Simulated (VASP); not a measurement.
# NiO with PBE + D3(BJ) + U: from relaxation to properties, part 4 of 10

What structure does NiO take at this level, and what are its properties? The start is a cell from a database of measured crystal structures.

VASP 6.6.1, plane waves and PAW; the level of theory is named at each step.

So far, gap on the k-mesh (eV): step 2 (magnetic order: ferromagnetic) 1.92; step 3 (magnetic order: antiferromagnetic, q = (0, 0, 1/2)) 3.16; step 4 (magnetic order: antiferromagnetic, q = (1/2, 1/2, 0)) 2.04.

## (6) Full relaxation (PBE + D3(BJ) + U)

This step: PBE with D3(BJ), DFT+U (Ni d 5 eV), spin-polarised from an antiferromagnetic start; plane waves and PAW (Ni, O) (VASP 6.6.1).

The start need not lie at this functional's minimum. ISIF = 3 frees volume, shape and positions, and EDIFFG sets the threshold on forces and stress at which the search stops.

File INCAR:

```
SYSTEM = NiO
PREC = Accurate
ENCUT = 520
EDIFF = 1E-06
NELM = 100
ISMEAR = 0
SIGMA = 0.05
LREAL = .FALSE.
ALGO = Normal
GGA = PE
IVDW = 12
NBANDS = 24
ISPIN = 2
MAGMOM = 1.69 -1.69 0 0
LDAU = .TRUE.
LDAUTYPE = 2
LDAUL = 2 -1
LDAUU = 5 0
LDAUJ = 0 0
LDAUPRINT = 1
LASPH = .TRUE.
LMAXMIX = 4
LORBIT = 11
LWAVE = .FALSE.
LCHARG = .FALSE.
KPAR = 4
IBRION = 2
NSW = 60
ISIF = 3
EDIFFG = -0.01
```

File POSCAR:

```
NiO
1.0
    0.0000000000      2.0859016414      2.0859016414
    2.0859016414      0.0000000000      2.0859016414
    4.1718032828      4.1718032828      0.0000000000
Ni O
2 2
Direct
    0.0000000000      0.0000000000      0.0000000000
    0.0000000000      0.0000000000      0.5000000000
    0.5000000000      0.5000000000      0.2500000000
    0.5000000000      0.5000000000      0.7500000000
```

File KPOINTS:

```
Automatic mesh
0
Gamma
9 9 9
0 0 0
```

PAW data sets: Ni and O (PBE family, release 64).

On the command line:

```
$ mpirun -np 4 vasp_std
```

Log:

```text
[... set-up lines as in an earlier step ...]
 entering main loop
       N       E                     dE             d eps       ncg     rms          rms(c)
DAV:   1     0.249812216327E+03    0.24981E+03   -0.15340E+04  8368   0.178E+03
DAV:   2     0.335339383033E+01   -0.24646E+03   -0.22345E+03  8744   0.362E+02
DAV:   3    -0.203918884278E+02   -0.23745E+02   -0.22998E+02  9400   0.130E+02
DAV:   4    -0.207946757144E+02   -0.40279E+00   -0.40235E+00  9088   0.173E+01
DAV:   5    -0.208039286889E+02   -0.92530E-02   -0.92527E-02  9832   0.253E+00    0.216E+01
DAV:   6    -0.195409625397E+02    0.12630E+01   -0.20337E+01 11768   0.103E+02    0.230E+01
DAV:   7    -0.205846922886E+02   -0.10437E+01   -0.43966E+00  9792   0.422E+01    0.116E+01
DAV:   8    -0.207677327529E+02   -0.18304E+00   -0.92473E-01 11272   0.183E+01    0.852E+00
DAV:   9    -0.208761752219E+02   -0.10844E+00   -0.14062E-01 10232   0.135E+01    0.145E+00
DAV:  10    -0.208732722669E+02    0.29030E-02   -0.67474E-02 12176   0.504E+00    0.419E-01
DAV:  11    -0.208756185138E+02   -0.23462E-02   -0.21420E-02  8248   0.147E+00    0.133E-01
DAV:  12    -0.208758561082E+02   -0.23759E-03   -0.35453E-04 10904   0.227E-01    0.751E-02
DAV:  13    -0.208759552794E+02   -0.99171E-04   -0.18909E-04 10320   0.402E-01    0.446E-02
DAV:  14    -0.208759710657E+02   -0.15786E-04   -0.66167E-05 10096   0.188E-01    0.117E-02
DAV:  15    -0.208759734527E+02   -0.23870E-05   -0.11144E-05  9264   0.365E-02    0.481E-03
DAV:  16    -0.208759738846E+02   -0.43191E-06   -0.35179E-07  4848   0.160E-02
   1 F= -.21941245E+02 E0= -.21941245E+02  d E =-.219412E+02  mag=    -0.0000
 curvature:   0.00 expect dE= 0.000E+00 dE for cont linesearch  0.000E+00
 trial: gam= 0.00000 g(F)=  0.353E-58 g(S)=  0.198E-02 ort = 0.000E+00 (trialstep = 0.100E+01)
 search vector abs. value=  0.198E-02
 bond charge predicted
       N       E                     dE             d eps       ncg     rms          rms(c)
DAV:   1    -0.208880289846E+02   -0.12056E-01   -0.31982E-01  8200   0.895E+00    0.102E+00
DAV:   2    -0.208717336683E+02    0.16295E-01   -0.52508E-02  8936   0.491E+00    0.766E-01
DAV:   3    -0.208706431146E+02    0.10906E-02   -0.22105E-03  9760   0.725E-01    0.400E-01
DAV:   4    -0.208703330175E+02    0.31010E-03   -0.55239E-04  8984   0.266E-01    0.174E-01
DAV:   5    -0.208701682654E+02    0.16475E-03   -0.68044E-05 14624   0.275E-01    0.654E-02
DAV:   6    -0.208701595933E+02    0.86722E-05   -0.96928E-05  8408   0.212E-01    0.227E-02
DAV:   7    -0.208701609121E+02   -0.13188E-05   -0.15790E-05 11136   0.521E-02    0.114E-02
DAV:   8    -0.208701616031E+02   -0.69105E-06   -0.68945E-07  4600   0.322E-02
   2 F= -.21941441E+02 E0= -.21941441E+02  d E =-.195101E-03  mag=    -0.0000
 trial-energy change:   -0.000195  1 .order   -0.000113   -0.001984    0.001759
 step:   0.5626(harm=  0.5301)  dis= 0.00000  next Energy=   -21.941818 (dE=-0.573E-03)
 bond charge predicted
       N       E                     dE             d eps       ncg     rms          rms(c)
DAV:   1    -0.208765201937E+02   -0.63593E-02   -0.61103E-02  8192   0.392E+00    0.447E-01
DAV:   2    -0.208733999460E+02    0.31202E-02   -0.10091E-02  8896   0.217E+00    0.340E-01
DAV:   3    -0.208731878438E+02    0.21210E-03   -0.41532E-04  9712   0.325E-01    0.176E-01
DAV:   4    -0.208731245701E+02    0.63274E-04   -0.11071E-04  8872   0.111E-01    0.770E-02
DAV:   5    -0.208730914735E+02    0.33097E-04   -0.12682E-05 14240   0.125E-01    0.302E-02
DAV:   6    -0.208730887226E+02    0.27509E-05   -0.19153E-05  8416   0.943E-02    0.981E-03
DAV:   7    -0.208730892559E+02   -0.53334E-06   -0.27485E-06  7192   0.235E-02
   3 F= -.21941792E+02 E0= -.21941792E+02  d E =-.547054E-03  mag=    -0.0000
 curvature:  -0.26 expect dE=-0.823E-05 dE for cont linesearch -0.321E-05
 trial: gam= 0.00000 g(F)=  0.163E-58 g(S)=  0.312E-04 ort =-0.155E-03 (trialstep = 0.913E+00)
 search vector abs. value=  0.312E-04
 reached required accuracy - stopping structural energy minimisation
```

Wall time 43 s (4 MPI ranks of Intel Xeon 6975P-C (Granite Rapids), shared host); peak memory 1.1 GiB; 2.8 min of CPU time.

From OUTCAR (step 6):

```text
   NELECT =      32.0000    total number of electrons

 Edisp (eV)   -1.07128

atom =   1  type =  1  l = 2

 onsite density matrix

spin component  1

  0.9802 -0.0000 -0.0000 -0.0000 -0.0000
 -0.0000  0.9802 -0.0000  0.0000  0.0000
 -0.0000 -0.0000  1.0244 -0.0000 -0.0000
 -0.0000  0.0000 -0.0000  0.9802 -0.0000
 -0.0000  0.0000 -0.0000 -0.0000  1.0244

spin component  2

  0.9778 -0.0000  0.0002 -0.0000  0.0000
 -0.0000  0.9778  0.0001  0.0000 -0.0002
  0.0002  0.0001  0.1776  0.0001 -0.0000
 -0.0000  0.0000  0.0001  0.9778  0.0002
  0.0000 -0.0002 -0.0000  0.0002  0.1776

 occupancies and eigenvectors

  o =  0.1776  v =  0.0000  0.0000  0.0000  0.0000  0.0000  0.0003  0.0001 -1.0000  0.0001 -0.0002      0.0000  0.0000  0.0000  0.0000  0.0000  0.0000  0.0000  0.0000  0.0000  0.0000
  o =  0.1776  v =  0.0000  0.0000  0.0000  0.0000  0.0000  0.0000  0.0002 -0.0002 -0.0002  1.0000      0.0000  0.0000  0.0000  0.0000  0.0000  0.0000  0.0000  0.0000  0.0000  0.0000
  o =  0.9778  v =  0.0000  0.0000  0.0000  0.0000  0.0000 -0.5497  0.2480 -0.0002 -0.7977 -0.0002      0.0000  0.0000  0.0000  0.0000  0.0000  0.0000  0.0000  0.0000  0.0000  0.0000
  o =  0.9778  v =  0.0000  0.0000  0.0000  0.0000  0.0000 -0.6037 -0.7779 -0.0002  0.1742  0.0002      0.0000  0.0000  0.0000  0.0000  0.0000  0.0000  0.0000  0.0000  0.0000  0.0000
  o =  0.9778  v =  0.0000  0.0000  0.0000  0.0000  0.0000 -0.5774  0.5774  0.0000  0.5774 -0.0000      0.0000  0.0000  0.0000  0.0000  0.0000  0.0000  0.0000  0.0000  0.0000  0.0000
  o =  0.9802  v = -0.1347  0.6301 -0.0002 -0.7648 -0.0013  0.0000  0.0000  0.0000  0.0000  0.0000      0.0000  0.0000  0.0000  0.0000  0.0000  0.0000  0.0000  0.0000  0.0000  0.0000
  o =  0.9802  v =  0.8053  0.5193  0.0013  0.2860 -0.0002  0.0000  0.0000  0.0000  0.0000  0.0000      0.0000  0.0000  0.0000  0.0000  0.0000  0.0000  0.0000  0.0000  0.0000  0.0000
  o =  0.9802  v = -0.5774  0.5774 -0.0000  0.5774 -0.0000  0.0000  0.0000  0.0000  0.0000  0.0000      0.0000  0.0000  0.0000  0.0000  0.0000  0.0000  0.0000  0.0000  0.0000  0.0000
  o =  1.0244  v =  0.0000  0.0010 -0.0000 -0.0010  1.0000  0.0000  0.0000  0.0000  0.0000  0.0000      0.0000  0.0000  0.0000  0.0000  0.0000  0.0000  0.0000  0.0000  0.0000  0.0000
  o =  1.0244  v =  0.0011  0.0006 -1.0000  0.0006 -0.0000  0.0000  0.0000  0.0000  0.0000  0.0000      0.0000  0.0000  0.0000  0.0000  0.0000  0.0000  0.0000  0.0000  0.0000  0.0000

atom =   2  type =  1  l = 2

 onsite density matrix

spin component  1

  0.9778 -0.0000  0.0002 -0.0000 -0.0000
 -0.0000  0.9778  0.0001  0.0000 -0.0002
  0.0002  0.0001  0.1776  0.0001 -0.0000
 -0.0000  0.0000  0.0001  0.9778  0.0002
 -0.0000 -0.0002 -0.0000  0.0002  0.1776

spin component  2

 occupancies and eigenvectors

  o =  0.1776  v =  0.0003  0.0001 -1.0000  0.0001 -0.0019  0.0000  0.0000  0.0000  0.0000  0.0000      0.0000  0.0000  0.0000  0.0000  0.0000  0.0000  0.0000  0.0000  0.0000  0.0000
  o =  0.1776  v =  0.0000  0.0002 -0.0019 -0.0002  1.0000  0.0000  0.0000  0.0000  0.0000  0.0000      0.0000  0.0000  0.0000  0.0000  0.0000  0.0000  0.0000  0.0000  0.0000  0.0000
  o =  0.9778  v =  0.5940 -0.1881  0.0002  0.7821  0.0002  0.0000  0.0000  0.0000  0.0000  0.0000      0.0000  0.0000  0.0000  0.0000  0.0000  0.0000  0.0000  0.0000  0.0000  0.0000
  o =  0.9778  v =  0.5602  0.7945  0.0002 -0.2344 -0.0002  0.0000  0.0000  0.0000  0.0000  0.0000      0.0000  0.0000  0.0000  0.0000  0.0000  0.0000  0.0000  0.0000  0.0000  0.0000
  o =  0.9778  v =  0.5774 -0.5774 -0.0000 -0.5774  0.0000  0.0000  0.0000  0.0000  0.0000  0.0000      0.0000  0.0000  0.0000  0.0000  0.0000  0.0000  0.0000  0.0000  0.0000  0.0000
  o =  0.9802  v =  0.0000  0.0000  0.0000  0.0000  0.0000 -0.2603  0.5401 -0.0004 -0.8004 -0.0013      0.0000  0.0000  0.0000  0.0000  0.0000  0.0000  0.0000  0.0000  0.0000  0.0000
  o =  0.9802  v =  0.0000  0.0000  0.0000  0.0000  0.0000  0.7739  0.6123  0.0013  0.1616 -0.0004      0.0000  0.0000  0.0000  0.0000  0.0000  0.0000  0.0000  0.0000  0.0000  0.0000
  o =  0.9802  v =  0.0000  0.0000  0.0000  0.0000  0.0000 -0.5774  0.5774 -0.0000  0.5774 -0.0000      0.0000  0.0000  0.0000  0.0000  0.0000  0.0000  0.0000  0.0000  0.0000  0.0000
  o =  1.0244  v =  0.0000  0.0000  0.0000  0.0000  0.0000  0.0000  0.0010 -0.0000 -0.0010  1.0000      0.0000  0.0000  0.0000  0.0000  0.0000  0.0000  0.0000  0.0000  0.0000  0.0000
  o =  1.0244  v =  0.0000  0.0000  0.0000  0.0000  0.0000  0.0011  0.0006 -1.0000  0.0006 -0.0000      0.0000  0.0000  0.0000  0.0000  0.0000  0.0000  0.0000  0.0000  0.0000  0.0000

 E-fermi :   6.7712

 spin component 1
 k-point     1 :       0.0000    0.0000    0.0000
  band No.  band energies     occupation
    ...
     12       5.5089      1.00000
     13       5.5089      1.00000
     14       5.5166      1.00000
     15       5.6949      1.00000
     16       5.6950      1.00000
     17       9.8590      0.00000
     18      10.4336      0.00000
     19      10.4342      0.00000
     20      13.7694      0.00000
     21      18.3650      0.00000
    ...

 k-point     2 :       0.1111    0.0000    0.0000
  band No.  band energies     occupation
    ...
     12       4.9929      1.00000
     13       5.0468      1.00000
     14       5.1099      1.00000
     15       6.0395      1.00000
     16       6.1426      1.00000
     17      10.2655      0.00000
     18      10.3387      0.00000
     19      10.7183      0.00000
     20      14.5046      0.00000
     21      18.1937      0.00000
    ...

 Edisp (eV)   -1.06870

  Total       0.02121     0.02121     0.02121    -0.01436     0.01436     0.01436
  in kB       0.94049     0.94049     0.94049    -0.63681     0.63681     0.63681
  external pressure =        0.94 kB  Pullay stress =        0.00 kB

 POSITION                                       TOTAL-FORCE (eV/Angst)
 -----------------------------------------------------------------------------------
      0.00000      0.00000      0.00000        -0.000000     -0.000000     -0.000000
      2.08231      2.08231      0.00062        -0.000000     -0.000000     -0.000000
      2.08262      2.08262      2.08324        -0.000000      0.000000      0.000000
      4.16492      4.16492      2.08385         0.000000      0.000000     -0.000000
 -----------------------------------------------------------------------------------
    total drift:                                0.000000     -0.000000     -0.000000

  FREE ENERGIE OF THE ION-ELECTRON SYSTEM (eV)
  ---------------------------------------------------
  free  energy   TOTEN  =       -21.9417924728 eV

  energy  without entropy=      -21.9417924728  energy(sigma->0) =      -21.94179247

 reached required accuracy - stopping structural energy minimisation

 magnetization (x)
# of ion       s       p       d       tot
------------------------------------------
    1       -0.004  -0.008   1.699   1.688
    2        0.004   0.008  -1.699  -1.688
    3        0.000   0.000   0.000   0.000
    4        0.000   0.000   0.000   0.000
--------------------------------------------------
tot          0.000   0.000  -0.000  -0.000

[... 7 parts as in an earlier step ...]

[... 10 further parts left out ...]
```

The magnetic order is the lowest of the few collinear ones that converged above; longer or canted patterns were not tried. The cell is doubled for it, so bands and modes from the zone boundary of the chemical cell fold onto Γ and the labels are those of the larger cell. The run keeps the 12 symmetry operations of its start, so it cannot find a distortion of lower symmetry.

The steps of the relaxation:

```tsv
step	energy less that of the first step (eV)	largest force (eV/Å)	pressure (GPa)	volume (Å³)
1	0.0000	0.0000	-1.02	36.30
2	-0.0002	0.0000	0.94	36.00
3	-0.0005	0.0000	0.09	36.13
```

```tsv
cell as run	before	after	change
a (Å)	2.950	2.946	-0.1 %
b (Å)	2.950	2.946	-0.1 %
c (Å)	5.900	5.890	-0.2 %
volume (Å³/atom)	9.08	9.03	-0.5 %
```

The relaxed structure:

```
Ni O
1.0
     0.00000    2.08293    2.08293
     2.08293    0.00000    2.08293
     4.16461    4.16461    0.00124
Ni O
2 2
Direct
  0.00000 0.00000 0.00000
  0.00000 0.00000 0.50000
  0.50000 0.50000 0.25000
  0.50000 0.50000 0.75000
```

Numbers from this step:

```
irreducible k-points            : 85
symmetry operations             : 12
free energy (TOTEN)             : -21.94 eV
Fermi energy                    : 6.771 eV
pressure                        : 0.09405 GPa
valence top at k                : 0, 0, 0.4444
conduction bottom at k          : 0.2222, 0.2222, 0
least direct gap at k           : -0.1111, 0, 0.3333
SCF cycles over all ionic steps : 31
gap on the k-mesh               : 3.168 eV
least direct gap on the k-mesh  : 3.590 eV
```

Spin moment in the PAW sphere by atom:

```tsv
atom	spin moment in the PAW sphere (μB)
Ni1	1.69
Ni2	-1.69
O3	0.00
O4	0.00
```

It ends with forces that vanish by symmetry and a pressure of 0.09 GPa.

[end of part 4 of 10]

[Lines on the potential files, build, host, timing and source positions are cut from VASP's logs without a mark.]

[Logs are printed without paths, hosts, clocks, repeated set-up lines and the standing remarks that a program may print on its own settings, such as how far it seeks lower states.]

[Hosts, paths, dates, database ids (printed as entryN), source tags and the programs' standing remarks are cut or masked in the printed files.]

[A measured line is paired with the nearest computed mode of its activity, which favours agreement.]

[In band tables of VASP the shares of atoms and orbitals are scaled to a sum of 1 inside the atoms' spheres.]
